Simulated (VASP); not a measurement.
VASP runs on Pb (space group Fm-3m) share one base input (PBE GGA, plane waves, VASP's PBE PAW potentials (set 64)) and change the settings named in each case.

INCAR:
```
# general
SYSTEM =Pb
PREC   =Accurate
ENCUT  =300
LREAL  =.FALSE.   # projection in real space or not
LASPH  =.TRUE.   # aspherical one-centre terms

# electronic loop
EDIFF  =1E-6   # SCF stop (eV)
NELM   =100
ALGO   =Normal   # blocked Davidson
LMAXMIX=4   # l cut-off of mixed one-centre charges

# smearing
ISMEAR =-1
SIGMA  =0.05

# functional
GGA    =PE   # PBE

# ions
ISIF   =2   # forces and stress, cell fixed

# output
LWAVE  =.FALSE.
LCHARG =.FALSE.
```

### KPOINTS
```
Automatic mesh
0
Gamma
11 11 11
0 0 0
```

POSCAR:
```
Pb
2.5231950
  0.0000000000   1.0000000000   1.0000000000
  1.0000000000   0.0000000000   1.0000000000
  1.0000000000   1.0000000000   0.0000000000
Pb
1
direct
  0.0000000000   0.0000000000   0.0000000000
```

POTCAR, in this order: Pb_d (PBE.64 set). Program: vasp_std.

| change | E(σ→0) (eV/atom) | pressure (GPa) | −TS (eV) |
|---|---|---|---|
| base run | -3.5649 | -0.97 | -0.0030 |
| GGA = PS | -3.9840 | ? | -0.0030 |
| GGA_COMPAT = .FALSE., LNONCOLLINEAR = .TRUE., LSORBIT = .TRUE., MAGMOM = 0.0 0.0 0.0, program vasp_ncl | -4.1007 | ? | -0.0048 |
| KPOINTS 4×4×4 Γ-centred mesh | -3.3895 | -1.30 | -0.0152 |

Task: Some entries are withheld; supply them.

Result: 
- GGA = PS, pressure (GPa): -3.53
- GGA_COMPAT = .FALSE., LNONCOLLINEAR = .TRUE., LSORBIT = .TRUE., MAGMOM = 0.0 0.0 0.0, program vasp_ncl, pressure (GPa): -0.83

Energies of different potentials or functionals have different zeros.  Unless said otherwise, spin-orbit coupling is left out, though it shifts the bands of the heavy elements here. At 300 eV the pressure can carry a Pulay error. With a smearing of only 0.05 eV, few k-points of the 11×11×11 mesh lie near the Fermi level, so small changes in −TS can be mesh noise.

Left out are runs that ran out of time, are held back, or changed the cell or the kind of run, fixed moments of cells without a moment, rows past the twelfth, gaps on odd meshes, pressures of charged cells and columns that move by less than the noise.

The structure comes from a computed database's Pb entry; how it stands against other phases isn't given here. The cell was not relaxed at this level, its lattice was scaled by up to 2.5 %.
